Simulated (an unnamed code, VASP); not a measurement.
# Cross-check of Ni (Ni slab, plane (1, 1, 1)) between VASP and the unnamed code, part 2 of 2

One calculation is typed for both programs; each brings its own data sets. How far apart do they land? Of the first pair: The structure shown is the start of the unnamed-code relaxation below; VASP solves that cell, so the two are compared at the walk's first step.

VASP 6.6.1 and the unnamed code.

So far: The starting structure; the unnamed code: relaxation, PBE.

## 3. VASP: single point, PBE, start cell, pair 1

Level of this step: PBE, spin-polarised from a ferromagnetic start; plane waves and PAW (Ni) (VASP).

The same cell, functional, mesh and smearing now go to VASP, with its own data sets.

Lines of VASP's logs that name or quote its potential files are left out.

The input, INCAR:

```
SYSTEM = Ni
PREC = Accurate
ENCUT = 520
EDIFF = 1E-06
NELM = 200
ISMEAR = -1
SIGMA = 0.1
LREAL = .FALSE.
ALGO = Normal
GGA = PE
NBANDS = 71
ISPIN = 2
MAGMOM = 0.71 0.69 0.65 0.64 0.64 0.64 0.64 0.65 0.69 0.71
LASPH = .TRUE.
LMAXMIX = 4
LORBIT = 11
LWAVE = .FALSE.
LCHARG = .FALSE.
ISIF = 2
GGA_COMPAT = .FALSE.
KPAR = 2
```

The input, POSCAR:

```
Ni
1.0
    2.4918442969      0.0000000000      0.0000000000
   -1.2459221485      2.1580004634      0.0000000000
    0.0000000000      0.0000000000     29.3112411374
Ni
10
Direct
    0.0000001191      0.0000001191      0.1705830189
    0.3333334524      0.6666667858      0.2399960468
    0.6666667858      0.3333334524      0.3094091089
    0.0000001191      0.0000001191      0.3788221368
    0.3333334524      0.6666667858      0.4482351648
    0.6666667858      0.3333334524      0.5176482268
    0.0000001191      0.0000001191      0.5870612548
    0.3333334524      0.6666667858      0.6564742827
    0.6666667858      0.3333334524      0.7258873448
    0.0000001191      0.0000001191      0.7953003727
```

The input, KPOINTS:

```
Automatic mesh
0
Gamma
11 11 1
0 0 0
```

PAW data sets: Ni (PBE family, release 64).

Run with:

```console
mpirun -np 2 vasp_std
```

Numbers of over 12 decimals in the logs are rounded to 6 here.

What it wrote:

```text
[banner, memory and clock lines left out]
running    2 mpi-ranks, on    1 nodes
 distrk:  each k-point on    1 cores,    2 groups
 distr:  one band on    1 cores,    1 groups

 POSCAR found type information on POSCAR Ni
 POSCAR found :  1 types and      10 ions
 LDA part: xc-table for (Slater+PW92), standard interpolation
 POSCAR, INCAR and KPOINTS ok, starting setup
 FFT: planning ... GRIDC
 FFT: planning ... GRID_SOFT
 FFT: planning ... GRID
 WAVECAR not read
 entering main loop
       N       E                     dE             d eps       ncg     rms          rms(c)
DAV:   1     0.799516524886E+03    0.79952E+03   -0.43911E+04  4560   0.189E+03
DAV:   2     0.209230246906E+02   -0.77859E+03   -0.73332E+03  4544   0.383E+02
DAV:   3    -0.611607727100E+02   -0.82084E+02   -0.72259E+02  4754   0.156E+02
DAV:   4    -0.636691692965E+02   -0.25084E+01   -0.24884E+01  4947   0.311E+01
DAV:   5    -0.637076807901E+02   -0.38511E-01   -0.38508E-01  6670   0.281E+00    0.308E+01
DAV:   6    -0.851685470784E+02   -0.21461E+02   -0.13986E+02  5518   0.178E+02    0.575E+01
DAV:   7    -0.913120016908E+02   -0.61435E+01   -0.14882E+02  5999   0.154E+02    0.561E+01
DAV:   8    -0.786460592597E+02    0.12666E+02   -0.10688E+02  5942   0.994E+01    0.542E+01
DAV:   9    -0.722757663010E+02    0.63703E+01   -0.91257E+01  5288   0.753E+01    0.540E+01
DAV:  10    -0.652906387361E+02    0.69851E+01   -0.62023E+01  5757   0.737E+01    0.383E+01
DAV:  11    -0.624558307694E+02    0.28348E+01   -0.59679E+01  5314   0.718E+01    0.381E+01
DAV:  12    -0.615882312741E+02    0.86760E+00   -0.36283E+01  5309   0.565E+01    0.356E+01
DAV:  13    -0.532256598711E+02    0.83626E+01   -0.60263E+00  5572   0.441E+01    0.152E+01
DAV:  14    -0.534388174987E+02   -0.21316E+00   -0.62520E+00  5283   0.249E+01    0.120E+01
[...]
DAV:  40    -0.537009919069E+02   -0.30775E-03   -0.29682E-05  4782   0.445E-02    0.479E-02
DAV:  41    -0.537011239738E+02   -0.13207E-03   -0.19398E-05  4726   0.549E-02    0.196E-02
DAV:  42    -0.537013267271E+02   -0.20275E-03   -0.10297E-05  4261   0.213E-02    0.158E-02
DAV:  43    -0.537013720159E+02   -0.45289E-04   -0.30068E-06  3469   0.149E-02    0.174E-02
DAV:  44    -0.537013903045E+02   -0.18289E-04   -0.32144E-06  3196   0.178E-02    0.939E-03
DAV:  45    -0.537013974865E+02   -0.71819E-05   -0.77589E-07  2992   0.110E-02    0.924E-03
DAV:  46    -0.537014001304E+02   -0.26440E-05   -0.44959E-07  2957   0.419E-03    0.901E-03
DAV:  47    -0.537014002197E+02   -0.89254E-07   -0.14076E-07  3028   0.385E-03
   1 F= -.53701400E+02 E0= -.53422137E+02  d E =-.558527E+00  mag=     6.2204
```

Hardware: 2 MPI ranks of Intel Xeon 6975P-C (Granite Rapids), shared host.

OUTCAR, selected parts (step 3):

```text
ion  position               nearest neighbor table
   1  0.000  0.000  0.171-   2 2.49   2 2.49   2 2.49
   2  0.333  0.667  0.240-   1 2.49   1 2.49   1 2.49   3 2.49   3 2.49   3 2.49
   3  0.667  0.333  0.309-   4 2.49   4 2.49   4 2.49   2 2.49   2 2.49   2 2.49
   4  0.000  0.000  0.379-   3 2.49   3 2.49   3 2.49   5 2.49   5 2.49   5 2.49
   5  0.333  0.667  0.448-   4 2.49   4 2.49   4 2.49   6 2.49   6 2.49   6 2.49
   6  0.667  0.333  0.518-   7 2.49   7 2.49   7 2.49   5 2.49   5 2.49   5 2.49
   7  0.000  0.000  0.587-   8 2.49   8 2.49   8 2.49   6 2.49   6 2.49   6 2.49
   8  0.333  0.667  0.656-   7 2.49   7 2.49   7 2.49   9 2.49   9 2.49   9 2.49
   9  0.667  0.333  0.726-  10 2.49  10 2.49  10 2.49   8 2.49   8 2.49   8 2.49
  10  0.000  0.000  0.795-   9 2.49   9 2.49   9 2.49

  LATTYP: Found a hexagonal cell.
 ALAT       =     2.4918442969
 C/A-ratio  =    11.7628702459

 Subroutine GETGRP returns: Found 12 space group operations
 (whereof  6 operations were pure point group operations)

The static configuration has the point symmetry C_3v.
 The point group associated with its full space group is D_3d.

 Found     16 irreducible k-points:

   k-points           NKPTS =     16   k-points in BZ     NKDIM =     16   number of bands    NBANDS=     71

   dimension x,y,z NGX =    20 NGY =   20 NGZ =  224
   dimension x,y,z NGXF=    40 NGYF=   40 NGZF=  448

   ENCUT  =  520.0 eV  38.22 Ry    6.18 a.u.   4.63  4.63 54.50*2*pi/ulx,y,z

   NELECT =     100.0000    total number of electrons

 k-points in reciprocal lattice and weights: Automatic mesh
   0.00000000  0.00000000  0.00000000       0.008
   0.09090909  0.00000000  0.00000000       0.050
   0.18181818 -0.00000000  0.00000000       0.050
   0.27272727 -0.00000000  0.00000000       0.050
   0.36363636  0.00000000  0.00000000       0.050
   0.45454545  0.00000000  0.00000000       0.050
   0.09090909  0.09090909  0.00000000       0.050
   0.18181818  0.09090909  0.00000000       0.099
   0.27272727  0.09090909  0.00000000       0.099
[...]
0.27272727  0.27272727  0.00000000       0.050
   0.36363636  0.27272727  0.00000000       0.050

 average (electrostatic) potential at core
       1 -86.1949       2 -86.4259       3 -86.4159       4 -86.4008       5 -86.4018
       6 -86.4018       7 -86.4009       8 -86.4160       9 -86.4260      10 -86.1950

 E-fermi :   4.9512

 spin component 1
 k-point     1 :       0.0000    0.0000    0.0000
  band No.  band energies     occupation
    ...
     56       4.3126      0.99832
     57       4.3126      0.99832
     58       4.3619      0.99725
     59       4.3619      0.99725
     60       4.8800      0.67086
     61       5.0290      0.31472
     62       9.5401      0.00000
     63      10.2082      0.00000
     64      11.3418      0.00000
     65      11.8366      0.00000
    ...

 k-point     2 :       0.0909    0.0000    0.0000
  band No.  band energies     occupation
    ...
     54       4.2389      0.99919
     55       4.2427      0.99916
     56       4.3188      0.99821
     57       4.3713      0.99698
     58       4.6054      0.96947
     59       5.1203      0.15558
     60       5.7390      0.00038
     61       6.0013      0.00003
     62       9.7993      0.00000
     63      10.4071      0.00000
    ...

 k-point     3 :       0.1818   -0.0000    0.0000
  band No.  band energies     occupation
    ...
     53       4.2482      0.99912
     54       4.3214      0.99816
     55       4.3333      0.99793
     56       4.3937      0.99622
     57       4.7945      0.82733
     58       5.4184      0.00926
     59       6.2119      0.00000
     60       7.0536      0.00000
     61       7.5432      0.00000
     62      10.5724      0.00000
    ...

 k-point     4 :       0.2727   -0.0000    0.0000
  band No.  band energies     occupation
    ...
     52       4.2257      0.99929
     53       4.2567      0.99904
     54       4.3481      0.99760
     55       4.4173      0.99522
     56       4.7670      0.86315
     57       5.4856      0.00475
     58       6.3800      0.00000
     59       7.4319      0.00000
     60       8.5419      0.00000
     61       9.3336      0.00000
    ...

 k-point     5 :       0.3636    0.0000    0.0000
  band No.  band energies     occupation
    ...
     51       4.3592      0.99732
     52       4.3681      0.99707
     53       4.3995      0.99600
     54       4.4369      0.99419
     55       4.6856      0.93435
     56       5.4604      0.00611
     57       6.4237      0.00000
     58       7.5196      0.00000
     59       8.7168      0.00000
     60       9.9655      0.00000
    ...

 k-point     6 :       0.4545    0.0000    0.0000
  band No.  band energies     occupation
    ...
     47       4.4454      0.99368
     48       4.4698      0.99194
     49       4.4998      0.98916
     50       4.5030      0.98881
     51       4.7344      0.89727
     52       5.2865      0.03379
     53       5.7550      0.00032
     54       6.0833      0.00001
     55       6.2825      0.00000
     56       6.6383      0.00000
    ...

  Total       -2.1524025     -2.1524025     -1.0104409      0.0000000     -0.0000000      0.0000000
  in kB      -21.8789982    -21.8789982    -10.2710498      0.0000000     -0.0000000      0.0000000
  external PRESSURE =     -18.0096820 kB  Pullay stress =       0.0000000 kB

  energy-cutoff  :      520.00
  volume of cell :      157.62
      direct lattice vectors                 reciprocal lattice vectors
     2.491844297  0.000000000  0.000000000     0.401309183  0.231695965  0.000000000
    -1.245922149  2.158000463  0.000000000     0.000000000  0.463391930  0.000000000
     0.000000000  0.000000000 29.311241137     0.000000000  0.000000000  0.034116604

 POSITION                                       TOTAL-FORCE (eV/Angst)
 -----------------------------------------------------------------------------------
      0.00000      0.00000      5.00000        -0.000000     -0.000000      0.161743
      0.00000      1.43867      7.03458        -0.000000      0.000000     -0.129807
      1.24592      0.71933      9.06917         0.000000      0.000000     -0.011659
      0.00000      0.00000     11.10375        -0.000000      0.000000     -0.002591
      0.00000      1.43867     13.13833         0.000000     -0.000000      0.006563
      1.24592      0.71933     15.17291        -0.000000     -0.000000     -0.006563
      0.00000      0.00000     17.20749         0.000000      0.000000      0.002591
      0.00000      1.43867     19.24208        -0.000000      0.000000      0.011659
      1.24592      0.71933     21.27666         0.000000      0.000000      0.129807
      0.00000      0.00000     23.31124         0.000000      0.000000     -0.161743
 -----------------------------------------------------------------------------------
    total drift:                               -0.000007     -0.000012     -0.000464

  FREE ENERGIE OF THE ION-ELECTRON SYSTEM (eV)
  ---------------------------------------------------
  free  energy   TOTEN  =       -53.7014002197 eV

  energy  without entropy=      -53.1428734664  energy(sigma->0) =      -53.42213684

 total charge
# of ion       s       p       d       tot
------------------------------------------
    1        0.487   0.377   8.301   9.165
    2        0.490   0.489   8.313   9.292
    3        0.495   0.493   8.312   9.300
    4        0.495   0.493   8.313   9.301
    5        0.495   0.493   8.313   9.300
    6        0.495   0.493   8.313   9.300
    7        0.495   0.493   8.313   9.301
    8        0.495   0.493   8.312   9.300
    9        0.490   0.489   8.313   9.292
   10        0.487   0.377   8.301   9.165
--------------------------------------------------
tot          4.923   4.690  83.105  92.717

 magnetization (x)
# of ion       s       p       d       tot
------------------------------------------
    1       -0.005  -0.022   0.707   0.681
    2       -0.008  -0.026   0.689   0.655
    3       -0.006  -0.024   0.649   0.619
    4       -0.007  -0.024   0.641   0.609
    5       -0.007  -0.023   0.641   0.611
    6       -0.007  -0.023   0.641   0.611
    7       -0.007  -0.024   0.641   0.609
    8       -0.006  -0.024   0.649   0.619
    9       -0.008  -0.026   0.689   0.655
   10       -0.005  -0.022   0.707   0.681
--------------------------------------------------
tot         -0.064  -0.239   6.654   6.351

[... 6 further parts left out ...]
```

The magnetic state follows from one typed start and may not be the lowest.

## 4. Comparison

Known differences besides the potentials themselves: VASP starts from the moments at which the unnamed code ended; the data sets hold 180 valence electrons in the unnamed code (on its default PAW (the set named soft_2) files) and 100 in VASP; the cutoff is 420 eV in the unnamed code and 520 eV in VASP. Total energies have different zeros and are not compared.

Forces (eV/Å; atoms numbered as in POSCAR):

```tsv
atom	unnamed code x, y, z	VASP x, y, z
Ni1	0.000, 0.000, 0.161	0.000, 0.000, 0.162
Ni2	0.000, 0.000, -0.129	0.000, 0.000, -0.130
Ni3	0.000, 0.000, -0.011	0.000, 0.000, -0.012
Ni4	0.000, 0.000, -0.003	0.000, 0.000, -0.003
Ni5	0.000, 0.000, 0.007	0.000, 0.000, 0.007
Ni6	0.000, 0.000, -0.007	0.000, 0.000, -0.007
Ni7	0.000, 0.000, 0.003	0.000, 0.000, 0.003
Ni8	0.000, 0.000, 0.011	0.000, 0.000, 0.012
Ni9	0.000, 0.000, 0.129	0.000, 0.000, 0.130
Ni10	0.000, 0.000, -0.161	0.000, 0.000, -0.162
```

The forces differ by 0.5 meV/Å r.m.s., which is 0.8 % of the r.m.s. force of 0.054 eV/Å (both taken over all components). Moments aren't recorded for both runs of this pair, so they may hold unlike magnetic states. Where the cell holds vacuum, a pressure given here is an average over it and none of the material.

## 5. The unnamed code: relaxation, PBE

This run makes the geometry at which the two programs are then compared.

The structure compared here is the end of the unnamed-code relaxation.

This is the run of step 2 again, met here at its other cell.

## 6. VASP: single point, PBE, relaxed atoms in a fixed cell, pair 2

The same cell, functional, mesh and smearing now go to VASP, with its own data sets.

INCAR is that of step 3.

The input, POSCAR:

```
Ni
1.0
    2.4918442969      0.0000000000      0.0000000000
   -1.2459221485      2.1580004634      0.0000000000
    0.0000000000      0.0000000000     29.3112411374
Ni
10
Direct
    0.0000000000      0.0000000000      0.1705830189
    0.3333333333      0.6666666667      0.2399960587
    0.6666666667      0.3333333333      0.3092089293
    0.0000000000      0.0000000000      0.3785104292
    0.3333333333      0.6666666667      0.4478284067
    0.6666666667      0.3333333333      0.5170948160
    0.0000000000      0.0000000000      0.5864108542
    0.3333333333      0.6666666667      0.6557081799
    0.6666666667      0.3333333333      0.7249945237
    0.0000000000      0.0000000000      0.7933717008
```

KPOINTS is that of step 3.

Run with:

```console
mpirun -np 2 vasp_std
```

What it wrote:

```text
[... set-up lines as in an earlier step ...]
 entering main loop
       N       E                     dE             d eps       ncg     rms          rms(c)
DAV:   1     0.800969038034E+03    0.80097E+03   -0.43910E+04  4560   0.189E+03
DAV:   2     0.212580245153E+02   -0.77971E+03   -0.73447E+03  4544   0.384E+02
DAV:   3    -0.611241781008E+02   -0.82382E+02   -0.72572E+02  4705   0.157E+02
DAV:   4    -0.636711410046E+02   -0.25470E+01   -0.25243E+01  4971   0.315E+01
[...]
DAV:  65    -0.537042923843E+02   -0.13891E-04   -0.43785E-07  3106   0.314E-03    0.266E-03
DAV:  66    -0.537042960338E+02   -0.36495E-05   -0.20870E-07  2892   0.272E-03    0.220E-03
DAV:  67    -0.537042966993E+02   -0.66543E-06   -0.57964E-08  3002   0.200E-03
   1 F= -.53704297E+02 E0= -.53425746E+02  d E =-.557101E+00  mag=     6.2166
```

Hardware: 2 MPI ranks of Intel Xeon 6975P-C (Granite Rapids), shared host.

Parts of OUTCAR (step 6):

```text
  Total       -1.9341705     -1.9341705     -0.3427424      0.0000000     -0.0000000     -0.0000000
  in kB      -19.6606877    -19.6606877     -3.4839488      0.0000000     -0.0000000     -0.0000000
  external PRESSURE =     -14.2684414 kB  Pullay stress =       0.0000000 kB

 POSITION                                       TOTAL-FORCE (eV/Angst)
 -----------------------------------------------------------------------------------
      0.00000      0.00000      5.00000        -0.000000      0.000000      0.159715
     -0.00000      1.43867      7.03458        -0.000000      0.000000     -0.159052
      1.24592      0.71933      9.06330         0.000000     -0.000000     -0.000219
      0.00000      0.00000     11.09461        -0.000000      0.000000      0.000413
     -0.00000      1.43867     13.12641         0.000000     -0.000000     -0.000576
      1.24592      0.71933     15.15669         0.000000      0.000000      0.000079
      0.00000      0.00000     17.18843         0.000000      0.000000      0.000134
     -0.00000      1.43867     19.21962         0.000000     -0.000000     -0.000255
      1.24592      0.71933     21.25049         0.000000     -0.000000     -0.000888
      0.00000      0.00000     23.25471        -0.000000      0.000000      0.000649
 -----------------------------------------------------------------------------------
    total drift:                               -0.000001     -0.000001     -0.001390

  FREE ENERGIE OF THE ION-ELECTRON SYSTEM (eV)
  ---------------------------------------------------
  free  energy   TOTEN  =       -53.7042966993 eV

  energy  without entropy=      -53.1471952378  energy(sigma->0) =      -53.42574597

 magnetization (x)
# of ion       s       p       d       tot
------------------------------------------
    1       -0.004  -0.022   0.707   0.680
    2       -0.008  -0.026   0.689   0.655
    3       -0.006  -0.024   0.649   0.619
    4       -0.007  -0.024   0.640   0.609
    5       -0.007  -0.023   0.641   0.611
    6       -0.007  -0.023   0.641   0.611
    7       -0.007  -0.024   0.640   0.609
    8       -0.006  -0.024   0.648   0.618
    9       -0.008  -0.026   0.688   0.654
   10       -0.005  -0.022   0.706   0.679
--------------------------------------------------
tot         -0.065  -0.239   6.648   6.345

[... 2 parts as in an earlier step ...]

[... 1 further part left out ...]
[key lines of the parts left out:]
E-fermi :   4.9529
```

## 7. Differences

What differs besides the data sets and the points named for the pairs above, as far as they apply: the data sets hold 180 valence electrons in the unnamed code (on its default PAW (the set named soft_2) files) and 100 in VASP; site moments are counted in spheres of each program's own size. Total energies have different zeros and are not compared.

The two programs side by side:

```tsv
quantity	unnamed code	VASP	difference
total moment (μB)	6.30	6.22	+0.08
moment on Ni1 (μB)	0.71	0.68	+0.03
moment on Ni10 (μB)	0.71	0.68	+0.03
moment on Ni2 (μB)	0.69	0.66	+0.04
moment on Ni9 (μB)	0.69	0.65	+0.04
moment on Ni3 (μB)	0.65	0.62	+0.04
moment on Ni8 (μB)	0.65	0.62	+0.03
moment on Ni6 (μB)	0.65	0.61	+0.03
moment on Ni5 (μB)	0.65	0.61	+0.03
```

Forces (eV/Å; atoms numbered as in POSCAR):

```tsv
atom	unnamed code x, y, z	VASP x, y, z
Ni1	0.000, 0.000, 0.159	0.000, 0.000, 0.160
Ni2	0.000, 0.000, -0.158	0.000, 0.000, -0.159
Ni3	0.000, 0.000, 0.000	0.000, 0.000, 0.000
Ni4	0.000, 0.000, 0.000	0.000, 0.000, 0.000
Ni5	0.000, 0.000, 0.000	0.000, 0.000, -0.001
Ni6	0.000, 0.000, 0.000	0.000, 0.000, 0.000
Ni7	0.000, 0.000, 0.001	0.000, 0.000, 0.000
Ni8	0.000, 0.000, -0.001	0.000, 0.000, 0.000
Ni9	0.000, 0.000, -0.003	0.000, 0.000, -0.001
Ni10	0.000, 0.000, 0.003	0.000, 0.000, 0.001
```

The forces differ by 0.7 meV/Å r.m.s., which is 1.7 % of the r.m.s. force of 0.041 eV/Å (both taken over all components). Where the cell holds vacuum, a pressure given here is an average over it and none of the material.

## 8. What came out

```json
{
  "r.m.s. force difference (single point, PBE, start cell, pair 1)": "0.45 meV/Å",
  "r.m.s. force difference (single point, PBE, relaxed atoms in a fixed cell, pair 2)": "0.69 meV/Å"
}
```

**Reading.** The r.m.s. force difference is 0.69 meV/Å (single point, PBE, relaxed atoms in a fixed cell, pair 2), within the 12 meV/Å picked in this series as the mark of a large difference. The data sets hold unlike numbers of valence electrons (180 in the unnamed code and 100 in VASP), so part of the differences may come from the potentials. Such differences can come from data sets, numerical settings and the points named under the comparisons, not from the functional's error against experiment.

[Lines on the potential files, build, host, timing and source positions are cut from VASP's logs without a mark.]

[Logs are printed without paths, hosts, clocks, repeated set-up lines and the standing remarks that a program may print on its own settings, such as how far it seeks lower states.]

[Hosts, paths, dates, database ids (printed as entryN), source tags and the programs' standing remarks are cut or masked in the printed files.]

[VASP runs that did not converge can be left out without a line of their own.]
